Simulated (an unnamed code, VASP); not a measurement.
**Pd (Pd(110)): VASP beside the unnamed code**

Aim: how closely do two programs agree when they are given the same cell, functional and k mesh?

Main program and level: unnamed code; plane waves, with VASP 6.6.1 beside it; band structure at r2SCAN.

## (1) The structure

The cell holds 7 atoms: 7 Pd. Its edges and angles: a = 3.890 Å, b = 2.751 Å, c = 26.252 Å, α = 90.0°, β = 90.0°, γ = 90.0°. Vacuum lies along c.

## (2) the unnamed code: band structure, r2SCAN

The unnamed code runs on its default PAW (the set named soft_2) files.

Levels along a path test the potential and the projectors away from the mesh points.

Contents of input.yaml:

```yaml
crystal:
  lattice:
    - [3.89, 0.0, 0.0]
    - [0.0, 2.7506453788, 0.0]
    - [0.0, 0.0, 26.2519361364]
  atoms:
    - { symbol: Pd, position: [0.0, 0.0, 0.3428318564] }
    - { symbol: Pd, position: [0.5, 0.5, 0.3952212376] }
    - { symbol: Pd, position: [0.0, 0.0, 0.4476106188] }
    - { symbol: Pd, position: [0.5, 0.5, 0.5] }
    - { symbol: Pd, position: [0.0, 0.0, 0.5523893812] }
    - { symbol: Pd, position: [0.5, 0.5, 0.6047787624] }
    - { symbol: Pd, position: [0.0, 0.0, 0.6571681436] }
hamiltonian:
  xc: r2scan
  pseudopotentials: { kind: paw }
kpoints:
  mp_grid: { grid: [11, 15, 1] }
  band_path:
    path:
      - [0.0, 0.0, 0.0]
      - [-0.07692, 0.0, 0.0]
      - [-0.15385, 0.0, 0.0]
      - [-0.26923, 0.0, 0.0]
      - [-0.34615, 0.0, 0.0]
      - [-0.42308, 0.0, 0.0]
      - [-0.5, 0.0, 0.0]
      - [-0.5, -0.07692, 0.0]
      - [-0.5, -0.19231, 0.0]
      - [-0.5, -0.26923, 0.0]
      - [-0.5, -0.34615, 0.0]
      - [-0.5, -0.46154, 0.0]
      - [-0.5, -0.5, 0.0]
      - [-0.42308, -0.5, 0.0]
      - [-0.30769, -0.5, 0.0]
      - [-0.23077, -0.5, 0.0]
      - [-0.11538, -0.5, 0.0]
      - [-0.03846, -0.5, 0.0]
      - [0.0, -0.5, 0.0]
      - [0.0, -0.38462, 0.0]
      - [0.0, -0.30769, 0.0]
      - [0.0, -0.23077, 0.0]
      - [0.0, -0.11538, 0.0]
      - [0.0, -0.03846, 0.0]
      - [-0.03846, -0.03846, 0.0]
      - [-0.11538, -0.11538, 0.0]
      - [-0.19231, -0.19231, 0.0]
      - [-0.30769, -0.30769, 0.0]
      - [-0.38462, -0.38462, 0.0]
      - [-0.5, -0.5, 0.0]
    npoints: 1
scf:
  occupations: { method: fermi_dirac, width: 0.1 }
  n_extra_bands: 9
efield:
  axis: 3
  dipole_correction: true
  ramp_width: 0.04
output:
  forces: true
  eigenvalues: true
```

Command:

```console
$ dft run input.yaml --threads 4 --pin off --max-ram 9216MiB --backend cpu --events-out ev --progress --plain --runs-dir out
```

Numbers of over 12 decimals in the logs are rounded to 6 here.

What it wrote:

```text
scf.n_extra_bands = 9 over 63 filled bands (N_el = 126.0): the run solves 72 bands
Engine: dft, aarch64-unknown-linux-gnu
Pseudopotentials: kind: paw
Pseudopotential: Pd, paw, valence charge 18, recommended cutoff 500 eV (meta_gga), Pd.paw
Functional definition: r2SCAN
  parameter k0 = 0.174
  parameter k1 = 0.065
  parameter a1 = 4.9479
  exchange = r2scan_x(k0 = k0, k1 = k1, a1 = a1)
  correlation = r2scan_c
Crystal: 7 atoms, lattice volume = 280.896 Å³
Basis set: ecut = 500 eV, 7047 PW (Γ), exchange–correlation on 120×96×768 points (64 copies of the dense FFT grid, shifted against one another)
Bands: 72, of which v1, the nominal top of the filled ones, is band 63 counted from 1 (62 counted from 0)
Symmetry: 4 space group operations
k-points: 48 of 165
Non-local potential: Pd, projectors of the file, l = 0: 2, l = 1: 2, l = 2: 2, l = 3: 1
PAW form: soft (Blöchl's): semilocal exchange-correlation on the pseudo side does not see the compensation charge
PAW frozen core: Pd, regenerated for the run's functional (the file was generated under x = pbe(κ = 0.804, μ = 0.219515), c = pbe(β = 0.066725))
PAW one-centre angular grid: Pd, 590 points (default); XC on 160 Gauss nodes
Initial density: superposition of atomic densities (neutral atoms: chi_scale 0, normalization atom), corrected by the library's trained network
Initial wavefunctions: pseudopotential atomic-orbital guess
Functional: x = r2scan, c = r2scan; τ floored in thin density (d = 2e-4 eV/Å³)
SCF iter   1: F=—  HF=-48897.881491 eV  |F-HF|=—  |Δ(HF+E_count)|=         —  Δρ=1.50e-2  dr2=1.83e0  dr2_τ=7.90e-2  ethr=1.77e-3  p=0.000 e·Å  D=1.08e-13 V/Å  ΔV_dip=-0.00 eV  dr2_dipole=2.21e-7  V_vac-E_F(+/−)=4.88/4.88 eV  ⟨swp⟩=7.4  Hψ=14512  notcnv=0  defer=19
efield: sawtooth ramp at fractional position 0.9800 (placed from the atoms, in the widest stretch of the axis that holds none; the zero of the levels goes with the place), width 0.0400; the density the first Hamiltonian is built on has a dipole p = 0.000 e·Å; the dipole correction subtracts the counter field D = 1.08e-13 V/Å, which shifts the + side's vacuum level by -0.00 eV against the − side's; the planar-averaged density in the ramp window peaks in size at 1.6e-6 e/Å³
preconditioner: auto → LDOS  [metal: Δε(μ)=0.005 eV  Ē_g=5.901 eV  σ=0.100 eV  W_gap=0.01  n_scr=58 (ndim 8)  ℏωp=18.5 eV  f_vac=0.581  D(μ)=13.68/eV (n_scr^D=132)  β→1.0]
SCF iter   2: F=—  HF=-48898.009450 eV  |F-HF|=—  |Δ(HF+E_count)|=   1.28e-1  Δρ=1.28e-2  dr2=4.56e-1  dr2_τ=2.66e-2  ethr=1.46e-3  p=0.000 e·Å  D=4.75e-6 V/Å  ΔV_dip=-0.00 eV  dr2_dipole=2.58e-7  V_vac-E_F(+/−)=4.81/4.81 eV  ⟨swp⟩=2.3  Hψ=6054  notcnv=0  defer=53
SCF iter   3: F=—  HF=-48897.921802 eV  |F-HF|=—  |Δ(HF+E_count)|=   8.76e-2  Δρ=3.20e-3  dr2=1.71e-1  dr2_τ=5.02e-3  ethr=3.62e-4  p=0.000 e·Å  D=3.63e-7 V/Å  ΔV_dip=-0.00 eV  dr2_dipole=6.35e-8  V_vac-E_F(+/−)=4.82/4.82 eV  ⟨swp⟩=2.0  Hψ=5448  notcnv=0  defer=53
SCF iter   4: F=—  HF=-48897.917317 eV  |F-HF|=—  |Δ(HF+E_count)|=   4.48e-3  Δρ=1.92e-3  dr2=3.50e-2  dr2_τ=2.85e-4  ethr=1.35e-4  p=-0.000 e·Å  D=-4.47e-7 V/Å  ΔV_dip=0.00 eV  dr2_dipole=6.04e-10  V_vac-E_F(+/−)=4.84/4.84 eV  ⟨swp⟩=1.8  Hψ=4514  notcnv=0  defer=53
SCF iter   5: F=—  HF=-48897.916201 eV  |F-HF|=—  |Δ(HF+E_count)|=   1.12e-3  Δρ=5.34e-4  dr2=3.98e-3  dr2_τ=5.36e-5  ethr=2.78e-5  p=-0.000 e·Å  D=-9.87e-7 V/Å  ΔV_dip=0.00 eV  dr2_dipole=1.74e-9  V_vac-E_F(+/−)=4.83/4.83 eV  ⟨swp⟩=2.0  Hψ=4756  notcnv=0  defer=53
SCF iter   6: F=—  HF=-48897.916171 eV  |F-HF|=—  |Δ(HF+E_count)|=   3.01e-5  Δρ=2.41e-4  dr2=2.58e-4  dr2_τ=3.40e-6  ethr=3.16e-6  p=-0.000 e·Å  D=-6.38e-7 V/Å  ΔV_dip=0.00 eV  dr2_dipole=2.76e-9  V_vac-E_F(+/−)=4.83/4.83 eV  ⟨swp⟩=1.5  Hψ=3897  notcnv=0  defer=53
SCF iter   7: F=—  HF=-48897.916202 eV  |F-HF|=—  |Δ(HF+E_count)|=   3.11e-5  Δρ=1.32e-4  dr2=6.37e-5  dr2_τ=3.13e-6  ethr=2.05e-7  p=-0.000 e·Å  D=-9.70e-8 V/Å  ΔV_dip=0.00 eV  dr2_dipole=4.45e-12  V_vac-E_F(+/−)=4.83/4.83 eV  ⟨swp⟩=2.1  Hψ=5272  notcnv=0  defer=53
SCF iter   8: F=—  HF=-48897.916398 eV  |F-HF|=—  |Δ(HF+E_count)|=   1.96e-4  Δρ=3.77e-5  dr2=5.17e-6  dr2_τ=1.61e-7  ethr=5.05e-8  p=0.000 e·Å  D=1.03e-7 V/Å  ΔV_dip=-0.00 eV  dr2_dipole=8.16e-11  V_vac-E_F(+/−)=4.83/4.83 eV  ⟨swp⟩=2.2  Hψ=5087  notcnv=0  defer=53
SCF iter   9: F=—  HF=-48897.916398 eV  |F-HF|=—  |Δ(HF+E_count)|=   1.56e-7  Δρ=9.96e-6  dr2=3.53e-7  dr2_τ=1.62e-8  ethr=4.10e-9  p=0.000 e·Å  D=3.12e-8 V/Å  ΔV_dip=-0.00 eV  dr2_dipole=3.86e-11  V_vac-E_F(+/−)=4.83/4.83 eV  ⟨swp⟩=2.1  Hψ=5231  notcnv=0  defer=53
iter 10 met the thresholds in force, and the SCF goes on: an eigenvalue changes by 11.18 meV, over its tolerance of 10.00 meV (output.eigenvalues, Limitations)
SCF iter  10: F=-48897.916398 eV  HF=-48897.916398 eV  |F-HF|=4.35e-9  |Δ(HF+E_count)|=   1.58e-7  Δρ=2.44e-6  dr2=2.23e-8  dr2_τ=1.46e-9  ethr=7.94e-11  p=0.000 e·Å  D=4.34e-8 V/Å  ΔV_dip=-0.00 eV  dr2_dipole=1.84e-13  V_vac-E_F(+/−)=4.83/4.83 eV  ⟨swp⟩=12.4  Hψ=15471  notcnv=0
SCF iter  11: F=-48897.916398 eV  HF=-48897.916398 eV  |F-HF|=1.26e-9  |Δ(HF+E_count)|=   1.31e-8  Δρ=1.23e-6  dr2=8.64e-9  dr2_τ=3.03e-10  ethr=1.77e-11  p=-0.000 e·Å  D=-2.19e-8 V/Å  ΔV_dip=0.00 eV  dr2_dipole=1.32e-12  V_vac-E_F(+/−)=4.83/4.83 eV  ⟨swp⟩=3.9  Hψ=12585  notcnv=0
SCF 1 converged in 11 iterations: F = -48897.916398 eV  dr2 = 8.64e-9
  greatest PAW one-centre occupation: 1.003 electrons in one spin orbital (limit 2), on the Pd atom at site 6 (counted from 0), in its partial waves of l = 0
NSCF: frozen V_eff on 30 k-points
efield: sawtooth ramp at fractional position 0.9800 (kept from the solve that this one continues, or follows in the run), width 0.0400; the density the first Hamiltonian is built on has a dipole p = -0.000 e·Å; the dipole correction subtracts the counter field D = -2.19e-8 V/Å, which shifts the + side's vacuum level by +0.00 eV against the − side's; the planar-averaged density in the ramp window peaks in size at 2.3e-6 e/Å³
SCF converged after 11 iterations
an eigenvalue changed by more than its tolerance at an iteration that met the thresholds in force, so the SCF went on 1 time: the last check found none over its tolerance
Free energy (F): -48897.916398 eV
Harris-Foulkes:  -48897.916398 eV  (|F-HF|=1.26e-9)
Internal energy: -48897.462326 eV  (E = F + TS)
E sigma→0 (E₀):  -48897.689362 eV
Entropy (-TS):   -0.454072 eV (-64.867 meV/atom)
Fermi energy:    4.142478 eV
Dipole field:    D = -0.000001 V/Å  (p = -0.000002 e·Å, saw-weighted, corrected)
Work function:   Φ+ = 4.8304 eV   Φ− = 4.8304 eV
Levels:          The Fermi level and band energies are counted from a zero that moves with the ramp; work functions are not
--- Per-component energies (eV) ---
  E_band       = -3001.102950
  E_kinetic    = 3606.569726
  E_local      = -249250.587642  (includes V_loc(G=0)·N_el)
  E_nonlocal   = 1527.116741
  E_hartree    = 122527.754155
  E_xc         = -1117.822299
  E_vxc        = -1621.736321  (∫ρ·V_xc dr)
  E_paw        = -26406.949072  (= ΣΔE_a)
  E_vpaw       = -2437.838444  (= ΣTr[D̂ρ^β])
  E_aug_tail   = 0.000768  (compensation charges beyond the density's cutoff)
  E_vtau       = 119.851708  (kinetic-family band-sum trace: ∫τ·v_τ [+ j·A + Jᵃ·Aᵃ] dr)
  E_efield     = 0.000000  (sawtooth field / dipole correction)
  E_vefield    = 0.000000  (∫n·V_field dr)
  E_ewald      = 100219.619903
  E_core_change = -3.164606  (= ΣΔE_core)
  E_smearing   = -0.454072  (= −TS)
  E_closure    = -0.000000  (closes the sum)
  Σ components = -48897.916398   (vs F -48897.916398, Δ=0.00e0)
--- Forces (eV/Å), atoms counted from 1 ---
  atom   1  Pd     0.00000000     0.00000000     0.34291192
  atom   2  Pd     0.00000000     0.00000000    -0.48820860
  atom   3  Pd     0.00000000     0.00000000    -0.08350305
  atom   4  Pd     0.00000000     0.00000000    -0.00000296
  atom   5  Pd     0.00000000     0.00000000     0.08349945
  atom   6  Pd     0.00000000     0.00000000     0.48821120
  atom   7  Pd     0.00000000     0.00000000    -0.34290720
  max |Σ_I F_I| component: 7.65e-7 eV/Å
--- Band table (eV; the first three rows and the last of 48) ---
  k-point 0: bands = [... 59 lower, 3.6478, 3.7294, 3.7862, 3.9635, 4.0267, 4.1982, 4.3937, 4.9125, ... 5 higher]
  k-point 1: bands = [... 59 lower, 3.5440, 3.8380, 3.8581, 3.8623, 3.8873, 4.2453, 4.3214, 4.9843, ... 5 higher]
  k-point 2: bands = [... 59 lower, 3.3797, 3.7024, 3.7893, 3.7893, 3.9534, 4.1812, 4.3998, 5.1884, ... 5 higher]
  k-point 47: bands = [... 59 lower, 4.1053, 4.1472, 4.2472, 4.2981, 6.1747, 6.6509, 8.0694, 8.6099, ... 5 higher]
```

Run time: 99 s. Hardware: 4 threads of Arm Neoverse V1, shared host; peak memory 1.7 GiB.

In the SCF lines HF is the Harris–Foulkes energy and dr2 the Hartree energy of the density residual, in eV; the loop may stop once dr2 is under the threshold and the program's other checks hold. Hψ counts applications of the Hamiltonian.

[end of part 1 of 2]

[Lines on the potential files, build, host, timing and source positions are cut from VASP's logs without a mark.]

[Logs are printed without paths, hosts, clocks, repeated set-up lines and the standing remarks that a program may print on its own settings, such as how far it seeks lower states.]

[Hosts, paths, dates, database ids (printed as entryN), source tags and the programs' standing remarks are cut or masked in the printed files.]
